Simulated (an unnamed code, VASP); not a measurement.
# Cross-check of Te2Mo (bilayer of 2H-MoTe2 monolayer) between VASP and the unnamed code, part 2 of 2

Wanted: the spread between two codes on one cell, functional and k mesh.

VASP 6.6.1 and the unnamed code.

So far: The structure; VASP: band structure, PBE with D3(BJ).

## Step 3: unnamed code: band structure, PBE with D3(BJ)

Level of this step: the unnamed code beside VASP: Kohn-Sham DFT, plane waves, PBE with D3(BJ) (unnamed code).

The unnamed code runs on its default PAW (the set named soft_2) files.

The same cell, functional, mesh and smearing now go to the unnamed code, which takes its cutoff from its data sets.

File input.yaml:

```yaml
crystal:
  lattice:
    - [3.4973337266, 0.0, 0.0]
    - [-1.7486668633, 3.0287798527, 0.0]
    - [0.0, 0.0, 27.3602129336]
  atoms:
    - { symbol: Mo, position: [0.33333333, 0.66666667, 0.3748996909] }
    - { symbol: Mo, position: [0.66666667, 0.33333333, 0.6251003091] }
    - { symbol: Te, position: [0.66666667, 0.33333333, 0.3086163688] }
    - { symbol: Te, position: [0.66666667, 0.33333333, 0.4412322725] }
    - { symbol: Te, position: [0.33333333, 0.66666667, 0.5587677275] }
    - { symbol: Te, position: [0.33333333, 0.66666667, 0.6913836312] }
hamiltonian:
  xc: pbe
  pseudopotentials: { kind: paw }
  dispersion: d3bj
kpoints:
  mp_grid: { grid: [12, 12, 1] }
  band_path:
    path:
      - [0.0, 0.0, 0.0]
      - [0.03846, 0.0, 0.0]
      - [0.07692, 0.0, 0.0]
      - [0.15385, 0.0, 0.0]
      - [0.19231, 0.0, 0.0]
      - [0.26923, 0.0, 0.0]
      - [0.30769, 0.0, 0.0]
      - [0.34615, 0.0, 0.0]
      - [0.42308, 0.0, 0.0]
      - [0.46154, 0.0, 0.0]
      - [0.5, 0.0, 0.0]
      - [0.48718, 0.02564, 0.0]
      - [0.47436, 0.05128, 0.0]
      - [0.44872, 0.10256, 0.0]
      - [0.4359, 0.12821, 0.0]
      - [0.41026, 0.17949, 0.0]
      - [0.39744, 0.20513, 0.0]
      - [0.37179, 0.25641, 0.0]
      - [0.35897, 0.28205, 0.0]
      - [0.34615, 0.30769, 0.0]
      - [0.33333, 0.33333, 0.0]
      - [0.30769, 0.30769, 0.0]
      - [0.25641, 0.25641, 0.0]
      - [0.23077, 0.23077, 0.0]
      - [0.20513, 0.20513, 0.0]
      - [0.15385, 0.15385, 0.0]
      - [0.12821, 0.12821, 0.0]
      - [0.07692, 0.07692, 0.0]
      - [0.05128, 0.05128, 0.0]
      - [0.0, 0.0, 0.0]
    npoints: 1
scf:
  occupations: { method: gaussian, width: 0.03 }
  n_extra_bands: 9
efield:
  axis: 3
  dipole_correction: true
  ramp_width: 0.04
output:
  forces: true
  eigenvalues: true
```

Command:

```sh
$ dft run input.yaml --threads 4 --pin off --max-ram 9216MiB --backend cpu --events-out ev --progress --plain --runs-dir out
```

Numbers of over 12 decimals in the logs are rounded to 6 here.

What it wrote:

```text
scf.n_extra_bands = 9 over 46 filled bands (N_el = 92.0): the run solves 55 bands
Engine: dft, aarch64-unknown-linux-gnu
Pseudopotentials: kind: paw
Pseudopotential: Mo, paw, valence charge 14, recommended cutoff 420 eV (normal), Mo.paw
Pseudopotential: Te, paw, valence charge 16, recommended cutoff 420 eV (normal), Te.paw
Functional definition: PBE
  parameter kappa = 0.804
  parameter beta = 0.066725
  exchange = pbe_x(kappa = kappa, mu = beta*pi^2/3)
  correlation = pbe_c(beta = beta)
Crystal: 6 atoms, lattice volume = 289.817 Å³
Basis set: ecut = 420 eV, 5641 PW (Γ), exchange–correlation on 48×48×384 points (8 copies of the dense FFT grid, shifted against one another)
Bands: 55, of which v1, the nominal top of the filled ones, is band 46 counted from 1 (45 counted from 0)
Symmetry: 6 space group operations
k-points: 19 of 144 (time reversal used)
Non-local potential: Mo, projectors of the file, l = 0: 3, l = 1: 2, l = 2: 2, l = 3: 1
Non-local potential: Te, projectors of the file, l = 0: 2, l = 1: 2, l = 2: 2, l = 3: 2
PAW form: soft (Blöchl's): semilocal exchange-correlation on the pseudo side does not see the compensation charge
PAW one-centre angular grid: Mo, 590 points (default); XC on 64 Gauss nodes
PAW one-centre angular grid: Te, 590 points (default); XC on 64 Gauss nodes
Initial density: superposition of atomic densities (neutral atoms: chi_scale 0, normalization atom), corrected by the library's trained network
Initial wavefunctions: pseudopotential atomic-orbital guess
Functional: x = pbe(κ = 0.804, μ = 0.219515), c = pbe(β = 0.066725)
SCF iter   1: F=—  HF=-37836.219495 eV  |F-HF|=—  |Δ(HF+E_count)|=         —  Δρ=3.44e-3  dr2=1.08e-1  ethr=1.77e-3  p=0.000 e·Å  D=8.51e-14 V/Å  ΔV_dip=-0.00 eV  dr2_dipole=3.11e-9  V_vac-E_F(+/−)=4.20/4.21 eV  ⟨swp⟩=12.0  Hψ=4786  notcnv=0
efield: sawtooth ramp at fractional position 0.9800 (placed from the atoms, in the widest stretch of the axis that holds none; the zero of the levels goes with the place), width 0.0400; the density the first Hamiltonian is built on has a dipole p = 0.000 e·Å; the dipole correction subtracts the counter field D = 8.51e-14 V/Å, which shifts the + side's vacuum level by -0.00 eV against the − side's; the planar-averaged density in the ramp window peaks in size at 2.5e-5 e/Å³
preconditioner: auto → Resta (q_TF=auto, 2.253 Å⁻¹)  ε∞=4.4  [insulator: Δε(μ)=0.843 eV  Ē_g=7.111 eV  σ=0.030 eV  W_gap=1.00  n_scr=60 (ndim 8)  ℏωp=13.1 eV  f_vac=0.487  D(μ)=0.00/eV (n_scr^D=0)  ε∞_Penn≈4.4  vacuum switching on, ρ_ref=3.7e-3 e/Å³]
SCF iter   2: F=—  HF=-37836.223220 eV  |F-HF|=—  |Δ(HF+E_count)|=   3.72e-3  Δρ=2.09e-3  dr2=5.29e-2  ethr=1.17e-4  p=-0.000 e·Å  D=-1.01e-5 V/Å  ΔV_dip=0.00 eV  dr2_dipole=5.93e-10  V_vac-E_F(+/−)=4.37/4.37 eV  ⟨swp⟩=3.1  Hψ=1689  notcnv=0  defer=37
SCF iter   3: F=—  HF=-37836.220897 eV  |F-HF|=—  |Δ(HF+E_count)|=   2.32e-3  Δρ=1.44e-3  dr2=2.29e-3  ethr=5.75e-5  p=-0.000 e·Å  D=-1.02e-5 V/Å  ΔV_dip=0.00 eV  dr2_dipole=1.80e-9  V_vac-E_F(+/−)=4.27/4.27 eV  ⟨swp⟩=2.1  Hψ=1294  notcnv=0  defer=37
SCF iter   4: F=—  HF=-37836.223759 eV  |F-HF|=—  |Δ(HF+E_count)|=   2.86e-3  Δρ=1.31e-4  dr2=9.58e-5  ethr=2.48e-6  p=0.000 e·Å  D=1.35e-5 V/Å  ΔV_dip=-0.00 eV  dr2_dipole=1.42e-8  V_vac-E_F(+/−)=4.23/4.23 eV  ⟨swp⟩=2.3  Hψ=1476  notcnv=0  defer=37
SCF iter   5: F=—  HF=-37836.223938 eV  |F-HF|=—  |Δ(HF+E_count)|=   1.79e-4  Δρ=8.55e-5  dr2=5.03e-5  ethr=1.04e-7  p=-0.000 e·Å  D=-3.60e-6 V/Å  ΔV_dip=0.00 eV  dr2_dipole=9.48e-9  V_vac-E_F(+/−)=4.23/4.23 eV  ⟨swp⟩=3.1  Hψ=2062  notcnv=0  defer=37
SCF iter   6: F=—  HF=-37836.223942 eV  |F-HF|=—  |Δ(HF+E_count)|=   3.33e-6  Δρ=4.67e-5  dr2=1.44e-5  ethr=5.47e-8  p=0.000 e·Å  D=5.25e-6 V/Å  ΔV_dip=-0.00 eV  dr2_dipole=6.49e-9  V_vac-E_F(+/−)=4.23/4.23 eV  ⟨swp⟩=2.0  Hψ=1223  notcnv=0  defer=37
SCF iter   7: F=—  HF=-37836.223942 eV  |F-HF|=—  |Δ(HF+E_count)|=   8.57e-7  Δρ=2.39e-5  dr2=3.91e-6  ethr=1.56e-8  p=-0.000 e·Å  D=-6.95e-7 V/Å  ΔV_dip=0.00 eV  dr2_dipole=4.13e-11  V_vac-E_F(+/−)=4.23/4.23 eV  ⟨swp⟩=1.5  Hψ=1068  notcnv=0  defer=37
SCF iter   8: F=—  HF=-37836.223943 eV  |F-HF|=—  |Δ(HF+E_count)|=   7.30e-7  Δρ=8.68e-6  dr2=5.63e-7  ethr=4.25e-9  p=0.000 e·Å  D=1.06e-5 V/Å  ΔV_dip=-0.00 eV  dr2_dipole=3.21e-8  V_vac-E_F(+/−)=4.23/4.23 eV  ⟨swp⟩=2.0  Hψ=1234  notcnv=0  defer=37
SCF iter   9: F=—  HF=-37836.223943 eV  |F-HF|=—  |Δ(HF+E_count)|=   1.14e-7  Δρ=5.77e-6  dr2=4.09e-7  ethr=1.09e-10  p=-0.000 e·Å  D=-1.77e-5 V/Å  ΔV_dip=0.00 eV  dr2_dipole=8.13e-8  V_vac-E_F(+/−)=4.23/4.23 eV  ⟨swp⟩=13.8  Hψ=4554  notcnv=0
SCF iter  10: F=-37836.223943 eV  HF=-37836.223943 eV  |F-HF|=1.67e-8  |Δ(HF+E_count)|=   3.79e-8  Δρ=1.01e-6  dr2=5.61e-9  ethr=1.09e-10  p=-0.000 e·Å  D=-9.62e-7 V/Å  ΔV_dip=0.00 eV  dr2_dipole=1.92e-10  V_vac-E_F(+/−)=4.23/4.23 eV  ⟨swp⟩=3.6  Hψ=3533  notcnv=0
SCF 1 converged in 10 iterations: F = -37836.223943 eV  dr2 = 5.61e-9
  greatest PAW one-centre occupation: 0.998 electrons in one spin orbital (limit 2), on the Mo atom at site 1 (counted from 0), in its partial waves of l = 0
NSCF: frozen V_eff on 30 k-points
efield: sawtooth ramp at fractional position 0.9800 (kept from the solve that this one continues, or follows in the run), width 0.0400; the density the first Hamiltonian is built on has a dipole p = -0.000 e·Å; the dipole correction subtracts the counter field D = -9.62e-7 V/Å, which shifts the + side's vacuum level by +0.00 eV against the − side's; the planar-averaged density in the ramp window peaks in size at 6.9e-6 e/Å³
SCF converged after 10 iterations
Free energy (F): -37836.223943 eV
Harris-Foulkes:  -37836.223943 eV  (|F-HF|=1.67e-8)
Internal energy: -37836.223943 eV  (E = F + TS)
E sigma→0 (E₀):  -37836.223943 eV
Fermi energy:    4.645096 eV
Dipole field:    D = 0.000015 V/Å  (p = 0.000023 e·Å, saw-weighted, corrected)
Work function:   Φ+ = 4.2253 eV   Φ− = 4.2257 eV
Levels:          The Fermi level and band energies are counted from a zero that moves with the ramp; work functions are not
--- Per-component energies (eV) ---
  E_band       = -1905.935867
  E_kinetic    = 1610.150871
  E_local      = -96966.722103  (includes V_loc(G=0)·N_el)
  E_nonlocal   = -952.601228
  E_hartree    = 48545.593108
  E_xc         = -866.187552
  E_vxc        = -877.470440  (∫ρ·V_xc dr)
  E_paw        = -25054.001389  (= ΣΔE_a)
  E_vpaw       = -1810.470952  (= ΣTr[D̂ρ^β])
  E_aug_tail   = -0.000616  (compensation charges beyond the density's cutoff)
  E_efield     = 0.000000  (sawtooth field / dipole correction)
  E_vefield    = 0.000000  (∫n·V_field dr)
  E_ewald      = 35850.402734
  E_disp       = -2.857766  (pairwise vdW)
  E_smearing   = -0.000000  (= −TS)
  E_closure    = 0.000000  (closes the sum)
  Σ components = -37836.223943   (vs F -37836.223943, Δ=0.00e0)
--- Forces (eV/Å), atoms counted from 1 ---
  atom   1  Mo     0.00000000    -0.00000000    -0.00603443
  atom   2  Mo    -0.00000000     0.00000000     0.00601553
  atom   3  Te    -0.00000000     0.00000000    -0.05497403
  atom   4  Te    -0.00000000     0.00000000     0.05959818
  atom   5  Te     0.00000000    -0.00000000    -0.05960468
  atom   6  Te     0.00000000    -0.00000000     0.05498824
  max |Σ_I F_I| component: 1.12e-5 eV/Å
--- Band table (eV; the first three rows and the last of 19) ---
  k-point 0: bands = [... 42 lower, 3.2262, 3.2262, 3.3177, 4.2064, 7.1592, 7.1592, 7.2773, 7.2773, ... 5 higher]
  k-point 1: bands = [... 42 lower, 3.1751, 3.3156, 3.3726, 4.1649, 6.7759, 6.8624, 6.9480, 7.0310, ... 5 higher]
  k-point 2: bands = [... 42 lower, 3.0135, 3.2864, 3.3429, 3.8255, 6.0425, 6.1595, 6.3075, 6.4707, ... 5 higher]
  k-point 18: bands = [... 42 lower, 2.2546, 2.2546, 3.9345, 4.0952, 5.2396, 5.2396, 5.5252, 6.1195, ... 5 higher]
```

Wall time 17 s (4 threads of Arm Neoverse V1, shared host); peak memory 0.83 GiB.

## Step 4: Differences

Known differences besides the potentials themselves: the data sets hold 92 valence electrons in the unnamed code (default PAW (the set named soft_2) files) and 36 in VASP; the cutoff is 420 eV in the unnamed code and 350 eV in VASP (PREC = Normal). Total energies have different zeros and are not compared.

Both answers:

| quantity | unnamed code | VASP | difference |
| --- | --- | --- | --- |
| gap over the path points (eV) | 0.838 | 0.832 | +0.006 |

Levels at points of the path, from each program's valence-band top (eV; 4 filled, then empty):

| k (reciprocal lattice) | unnamed code | VASP |
| --- | --- | --- |
| 0.000 0.000 0.000 | -0.98 -0.98 -0.89 0.00 2.95 2.95 3.07 | -0.99 -0.99 -0.90 0.00 2.98 2.98 3.10 |
| 0.038 0.000 0.000 | -0.99 -0.96 -0.87 0.00 2.85 2.95 2.97 | -1.01 -0.97 -0.88 0.00 2.88 2.98 3.00 |
| 0.077 0.000 0.000 | -1.02 -0.90 -0.84 -0.03 2.61 2.71 2.81 | -1.03 -0.90 -0.85 -0.03 2.63 2.73 2.82 |
| 0.154 0.000 0.000 | -1.15 -0.90 -0.85 -0.30 1.97 2.06 2.17 | -1.16 -0.90 -0.85 -0.30 1.97 2.06 2.17 |
| 0.192 0.000 0.000 | -1.30 -0.98 -0.91 -0.55 1.60 1.77 2.02 | -1.29 -0.98 -0.91 -0.55 1.61 1.78 2.01 |
| 0.269 0.000 0.000 | -1.11 -1.07 -1.01 -0.99 1.21 1.50 1.84 | -1.11 -1.07 -1.01 -0.99 1.21 1.50 1.84 |
| 0.308 0.000 0.000 | -1.21 -1.09 -0.91 -0.83 1.18 1.49 1.66 | -1.21 -1.09 -0.91 -0.83 1.18 1.48 1.66 |
| 0.346 0.000 0.000 | -1.25 -1.11 -0.77 -0.66 1.23 1.51 1.52 | -1.25 -1.11 -0.76 -0.66 1.22 1.51 1.51 |
| 0.423 0.000 0.000 | -1.14 -1.01 -0.56 -0.40 1.36 1.42 1.43 | -1.15 -1.02 -0.56 -0.39 1.34 1.41 1.42 |
| 0.462 0.000 0.000 | -1.05 -0.97 -0.52 -0.32 1.33 1.38 1.51 | -1.05 -0.98 -0.50 -0.31 1.31 1.36 1.49 |

At this near-relaxed geometry the largest component of a force difference is 59 meV/Å. Among the levels compared at these points, filled levels agree within 14 meV and empty ones within 34 meV.

## Step 5: Further runs

Further runs change the set-up of one program: the unnamed code's method, potentials or start, or VASP's data sets, cutoff or form of LDA. The table gives the unnamed code less VASP for each quantity, since a change that brings one quantity closer may part another.

| run | r.m.s. force difference (meV/Å) | gap over the path points (eV) |
| --- | --- | --- |
| as above | 27 | 0.0062 |
| unnamed code's larger PAW set (cutoff 640 eV) | 27 | 0.0067 |

The further unnamed-code run took 41 s on 4 threads of Arm Neoverse V1, shared host.

## Step 6: unnamed code: single point, PBE with D3(BJ)

With cell and atoms fixed, the geometry can't cause a difference; cores, projectors, grids and the points listed under the comparison can.

input.yaml, the sections that differ from step 3:

```yaml
crystal:
  lattice:
    - [3.4973337266, 0.0, 0.0]
    - [-1.7486668633, 3.0287798527, 0.0]
    - [0.0, 0.0, 27.3602129336]
  atoms:
    - { symbol: Mo, position: [0.33333333, 0.66666667, 0.3657623351] }
    - { symbol: Mo, position: [0.66666667, 0.33333333, 0.6342376649] }
    - { symbol: Te, position: [0.66666667, 0.33333333, 0.299479013] }
    - { symbol: Te, position: [0.66666667, 0.33333333, 0.4320949167] }
    - { symbol: Te, position: [0.33333333, 0.66666667, 0.5679050833] }
    - { symbol: Te, position: [0.33333333, 0.66666667, 0.700520987] }
kpoints:
  mp_grid: { grid: [12, 12, 1] }
scf:
  occupations: { method: gaussian, width: 0.03 }
  n_extra_bands: 5
# hamiltonian, efield, output: as in step 3
```

What it wrote:

```text
[...]
Crystal: 6 atoms, lattice volume = 289.817 Å³
Basis set: ecut = 420 eV, 5641 PW (Γ), exchange–correlation on 48×48×384 points (8 copies of the dense FFT grid, shifted against one another)
Bands: 51, of which v1, the nominal top of the filled ones, is band 46 counted from 1 (45 counted from 0)
Symmetry: 6 space group operations
[...]
k-point 0: bands = [... 42 lower, 3.2212, 3.2212, 3.3239, 3.8347, 7.2349, 7.2349, 7.2737, 7.2737, ... 1 higher]
  k-point 1: bands = [... 42 lower, 3.1783, 3.3169, 3.3737, 3.8383, 6.8297, 6.8579, 6.9556, 6.9881, ... 1 higher]
  k-point 2: bands = [... 42 lower, 3.0218, 3.2819, 3.3440, 3.6662, 6.0066, 6.1289, 6.2841, 6.4015, ... 1 higher]
  k-point 18: bands = [... 42 lower, 2.2288, 2.2288, 3.9897, 4.0704, 5.2375, 5.2375, 5.6661, 6.0111, ... 1 higher]
[key lines of the parts left out:]
SCF converged after 10 iterations
Free energy (F): -37836.172190 eV
Fermi energy:    4.605968 eV
Dipole field:    D = -0.000012 V/Å  (p = -0.000019 e·Å, saw-weighted, corrected)
Work function:   Φ+ = 4.2621 eV   Φ− = 4.2618 eV
```

Wall time 9.2 s (4 threads); peak memory 0.73 GiB.

## Step 7: VASP: single point, PBE with D3(BJ)

The same cell, functional, mesh and smearing now go to VASP, with its own data sets and cutoff.

File INCAR:

```
SYSTEM = Te2Mo
PREC = Normal
ENCUT = 350
EDIFF = 1E-06
NELM = 120
ISMEAR = 0
SIGMA = 0.03
LREAL = .FALSE.
ALGO = Fast
GGA = PE
IVDW = 12
NBANDS = 24
LASPH = .TRUE.
LORBIT = 11
LWAVE = .FALSE.
LCHARG = .FALSE.
KPAR = 4
IDIPOL = 3
LDIPOL = .TRUE.
DIPOL = 0.5 0.5 0.5
```

File POSCAR:

```
Te2Mo
1.0
    3.4973337266      0.0000000000      0.0000000000
   -1.7486668633      3.0287798527      0.0000000000
    0.0000000000      0.0000000000     27.3602129336
Mo Te
2 4
Direct
    0.3333333300      0.6666666700      0.3657623351
    0.6666666700      0.3333333300      0.6342376649
    0.6666666700      0.3333333300      0.2994790130
    0.6666666700      0.3333333300      0.4320949167
    0.3333333300      0.6666666700      0.5679050833
    0.3333333300      0.6666666700      0.7005209870
```

File KPOINTS:

```
Automatic mesh
0
Gamma
12 12 1
0 0 0
```

The projector-augmented-wave data sets are Mo and Te (PBE family, release 64).

Command:

```sh
$ mpirun -np 4 vasp_std
```

What it wrote:

```text
[... set-up lines as in an earlier step ...]
 entering main loop
       N       E                     dE             d eps       ncg     rms          rms(c)
DAV:   1     0.186088187128E+03    0.18609E+03   -0.10458E+04   912   0.848E+02
DAV:   2    -0.197988809521E+02   -0.20589E+03   -0.19957E+03  1368   0.182E+02
DAV:   3    -0.367468617980E+02   -0.16948E+02   -0.16739E+02  1184   0.581E+01
DAV:   4    -0.374024910006E+02   -0.65563E+00   -0.65345E+00  1448   0.125E+01
[...]
RMM:  24    -0.360358146330E+02   -0.34982E-05   -0.38788E-07   568   0.316E-03    0.231E-03
RMM:  25    -0.360358185327E+02   -0.38997E-05   -0.15660E-07   387   0.154E-03    0.368E-04
RMM:  26    -0.360358191718E+02   -0.63910E-06   -0.59756E-08   291   0.132E-03
   1 F= -.38787066E+02 E0= -.38787066E+02  d E =-.785273E-18
```

Hardware: 4 MPI ranks of Intel Xeon Platinum 8259CL at 2.50GHz (Skylake/Cascade Lake), shared host.

OUTCAR, selected parts (step 7):

```text
 Edisp (eV)   -2.75125

  Total      -0.21740    -0.21740    -0.79790    -0.00000     0.00000     0.00000
  in kB      -1.20181    -1.20181    -4.41096    -0.00000     0.00000     0.00000
  external pressure =       -2.27 kB  Pullay stress =        0.00 kB

 POSITION                                       TOTAL-FORCE (eV/Angst)
 -----------------------------------------------------------------------------------
     -0.00000      2.01919     10.00734         0.000000      0.000000      0.030533
      1.74867      1.00959     17.35288        -0.000000     -0.000000     -0.030533
      1.74867      1.00959      8.19381         0.000000     -0.000000     -0.006213
      1.74867      1.00959     11.82221         0.000000     -0.000000      0.135864
     -0.00000      2.01919     15.53800        -0.000000      0.000000     -0.135864
     -0.00000      2.01919     19.16640        -0.000000      0.000000      0.006213
 -----------------------------------------------------------------------------------
    total drift:                                0.000000      0.000000      0.000000

  FREE ENERGIE OF THE ION-ELECTRON SYSTEM (eV)
  ---------------------------------------------------
  free  energy   TOTEN  =       -38.7870660730 eV

  energy  without entropy=      -38.7870660730  energy(sigma->0) =      -38.78706607

[... 2 parts as in an earlier step ...]

[... 1 further part left out ...]
[key lines of the parts left out:]
E-fermi :   1.3754
```

## Step 8: Comparison

The two programs side by side:

| quantity | unnamed code | VASP | difference |
| --- | --- | --- | --- |
| gap on the k mesh (eV) | 1.073 | 1.069 | +0.004 |

Forces (eV/Å; atoms numbered as in POSCAR):

| atom | unnamed code x, y, z | VASP x, y, z |
| --- | --- | --- |
| Mo1 | 0.000, 0.000, 0.031 | 0.000, 0.000, 0.031 |
| Mo2 | 0.000, 0.000, -0.031 | 0.000, 0.000, -0.031 |
| Te3 | 0.000, 0.000, -0.065 | 0.000, 0.000, -0.006 |
| Te4 | 0.000, 0.000, 0.194 | 0.000, 0.000, 0.136 |
| Te5 | 0.000, 0.000, -0.194 | 0.000, 0.000, -0.136 |
| Te6 | 0.000, 0.000, 0.065 | 0.000, 0.000, 0.006 |

The forces differ by 28 meV/Å r.m.s., which is 59.2 % of the r.m.s. force of 0.05 eV/Å (both taken over all components). A gap on the mesh is an upper bound, since the band edges may lie between its points.

## Step 9: What the set-up changes

Further runs change the set-up of one program: the unnamed code's method, potentials or start, or VASP's data sets, cutoff or form of LDA. The table gives the unnamed code less VASP for each quantity, since a change that brings one quantity closer may part another.

| run | r.m.s. force difference (meV/Å) | gap on the k mesh (eV) |
| --- | --- | --- |
| as above | 28 | 0.0039 |
| unnamed code's larger PAW set (cutoff 640 eV) | 28 | 0.0038 |
| norm-conserving potentials (cutoff 1120 eV) | 29 | 0.0032 |

Wall times of the further runs, in the table's order: the unnamed code 24 s and the unnamed code 65 s, on 4 threads of Arm Neoverse V1, shared host.

## Step 10: Summary of results

* r.m.s. force difference (band structure, PBE with D3(BJ)): 27 meV/Å
* r.m.s. force difference (single point, PBE with D3(BJ)): 28 meV/Å

The r.m.s. force difference is 28 meV/Å (single point, PBE with D3(BJ)), beyond the 12 meV/Å picked in this series as the mark of a large difference. For band structure, PBE with D3(BJ), no further run moves any of the tabulated differences by more than a quarter of its size. For single point, PBE with D3(BJ), no further run moves any of the tabulated differences by more than a quarter of its size. 1 further run of this series is not shown here. Such differences can come from data sets, numerical settings and the points named under the comparisons, not from the functional's error against experiment.

[Lines on the potential files, build, host, timing and source positions are cut from VASP's logs without a mark.]

[Logs are printed without paths, hosts, clocks, repeated set-up lines and the standing remarks that a program may print on its own settings, such as how far it seeks lower states.]

[Hosts, paths, dates, database ids (printed as entryN), source tags and the programs' standing remarks are cut or masked in the printed files.]
